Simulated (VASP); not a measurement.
Method: PBE GGA, VASP's PBE PAW potentials (set 64) (plane waves; VASP 6.6.1).

Input for VASP

### INCAR
```
ALGO = Normal
EDIFF = 1E-6
ENCUT = 300
GGA = PE
ISIF = 2
ISMEAR = -1
LASPH = .TRUE.
LCHARG = .FALSE.
LMAXMIX = 6
LREAL = .FALSE.
LWAVE = .FALSE.
NELM = 100
PREC = Accurate
SIGMA = 0.01
SYSTEM = HfS2
```

**POSCAR**
```
HfS2
1
    3.6178220000     0.0000000000     0.0000000000
   -1.8089110000     3.1331260000     0.0000000000
    0.0000000000     0.0000000000     6.0192270000
Hf S
1 2
Direct
  0.0000000000   0.0000000000   0.0000000000
  0.6666670000   0.3333330000   0.7639500000
  0.3333330000   0.6666670000   0.2360500000
```

KPOINTS:
```
kpoints
0
gamma
  4 4 4
0 0 0
```

POTCAR, in this order: Hf_pv S (PBE.64 set). Program: vasp_std.

At this cut-off the stress carries a Pulay error, which pulls relaxed volumes low.

Task: Estimate the energy per atom (σ→0), pressure.

Result: 
```yaml
energy per atom (σ→0): -7601 meV/atom
pressure: 3.24 GPa
```

File OSZICAR:
```
...
DAV:   7    -0.228794126331E+02    0.34769E-01   -0.19925E+00   502   0.872E+00    0.367E+00
DAV:   8    -0.228055086525E+02    0.73904E-01   -0.37139E-01   446   0.372E+00    0.199E+00
DAV:   9    -0.228037572678E+02    0.17514E-02   -0.30697E-02   587   0.115E+00    0.959E-01
DAV:  10    -0.228036949691E+02    0.62299E-04   -0.31925E-03   523   0.310E-01    0.374E-01
DAV:  11    -0.228037661312E+02   -0.71162E-04   -0.61289E-04   520   0.141E-01    0.204E-01
DAV:  12    -0.228037571483E+02    0.89829E-05   -0.59591E-05   523   0.457E-02    0.116E-01
DAV:  13    -0.228037569427E+02    0.20557E-06   -0.94942E-06   581   0.190E-02
   1 F= -.22803757E+02 E0= -.22803757E+02  d E =-.626982E-14
```

The structure comes from a computed database's entry for layered HfS2 (P-3m1), with the cell scaled from the database's size, which shifts the pressure; how it stands against other phases isn't given here. The cell was not relaxed at this level. The k-mesh is coarse (spacing up to 0.50 per Å, 2π included), so the numbers may not be converged in it. The run is one of a series of settings (KPOINTS 4×4×4 Γ-centred mesh against the base run), some of them coarse on purpose.
